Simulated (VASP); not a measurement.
**KH in VASP 6.6.1, single-point calculation**

INCAR

```
ISIF = 2
LASPH = .TRUE.
MAGMOM = -3 3
ENCUT = 520
ISMEAR = -1
SIGMA = 0.02
IBRION = -1
PREC = Accurate
ISPIN = 2
GGA = CA
LCHARG = .FALSE.
LWAVE = .FALSE.
NELM = 120
EDIFF = 1E-8
LREAL = .FALSE.
NSW = 0
NBANDS = 12
```

KPOINTS

```
KPOINTS created by Atomic Simulation Environment
0
Gamma
6 6 6
0 0 0
```

POSCAR

```
K  H
 1.0000000000000000
    -0.0753000000000000    2.8654000000000002    2.8584999999999998
     2.8416999999999999   -0.0922000000000000    2.8754000000000000
     2.6770999999999998    2.7176000000000000    0.0725000000000000
 K   H
   1   1
Cartesian
  2.5466378999999999  2.6123158000000002  0.2724223900000000
  2.6965355500000001  2.9946109200000004  3.0678236399999999
```

The recommended LDA PAW datasets give the neutral cell 10 valence electrons.

Command

```
mpirun -np 1 vasp_std
```

OSZICAR

```
N       E                     dE             d eps       ncg     rms          rms(c)
DAV:   1     0.534940281379E+02    0.53494E+02   -0.40863E+03  5376   0.669E+02
DAV:   2     0.573401398276E+01   -0.47760E+02   -0.46285E+02  6288   0.199E+02
DAV:   3     0.334535881463E+01   -0.23887E+01   -0.23800E+01  9852   0.299E+01
DAV:   4     0.332313078864E+01   -0.22228E-01   -0.22214E-01  6612   0.270E+00
DAV:   5     0.332285662093E+01   -0.27417E-03   -0.27416E-03  8368   0.220E-01    0.177E+01
DAV:   6    -0.509496536512E+01   -0.84178E+01   -0.50449E+00  5996   0.990E+00    0.767E+00
DAV:   7    -0.514669717975E+01   -0.51732E-01   -0.49883E-01  6556   0.330E+00    0.298E+00
DAV:   8    -0.507608690729E+01    0.70610E-01   -0.10275E-01  6584   0.111E+00    0.166E+00
DAV:   9    -0.506861318929E+01    0.74737E-02   -0.55621E-02  6664   0.890E-01    0.701E-01
DAV:  10    -0.506901369878E+01   -0.40051E-03   -0.90998E-03  6184   0.490E-01    0.278E-01
DAV:  11    -0.506981564841E+01   -0.80195E-03   -0.84469E-04  6464   0.192E-01    0.771E-02
DAV:  12    -0.506980234027E+01    0.13308E-04   -0.15792E-04  7544   0.630E-02    0.426E-02
DAV:  13    -0.506981347205E+01   -0.11132E-04   -0.25253E-05  6868   0.285E-02    0.191E-02
DAV:  14    -0.506981153802E+01    0.19340E-05   -0.12210E-05  6532   0.145E-02    0.448E-03
DAV:  15    -0.506981191010E+01   -0.37208E-06   -0.11237E-06  6908   0.608E-03    0.363E-03
DAV:  16    -0.506981178897E+01    0.12114E-06   -0.25917E-07  6476   0.233E-03    0.116E-03
DAV:  17    -0.506981178981E+01   -0.84776E-09   -0.40682E-08  6816   0.881E-04
   1 F= -.50698118E+01 E0= -.50698118E+01  d E =-.126214E-10  mag=     0.0000
```

Standard output (part)

```
POSCAR found type information on POSCAR K H
 POSCAR found :  2 types and       2 ions
 LDA part: xc-table for (Slater(with rela. corr.)+CA(PZ))
 , standard interpolation
 POSCAR, INCAR and KPOINTS ok, starting setup
 WAVECAR not read
 entering main loop
```

It converged. Results: pressure -0.8 GPa; largest force 0.30 eV/Å; magnetic moment of the cell 0.00 μB.

On sound settings LDA gives a gap of 2.86 eV on its mesh and a pressure of -0.8 GPa for the intended cell.

The run took about 2.3 min on one core of a shared host (Intel Xeon Platinum 8488C) and held 0.22 GiB at most.
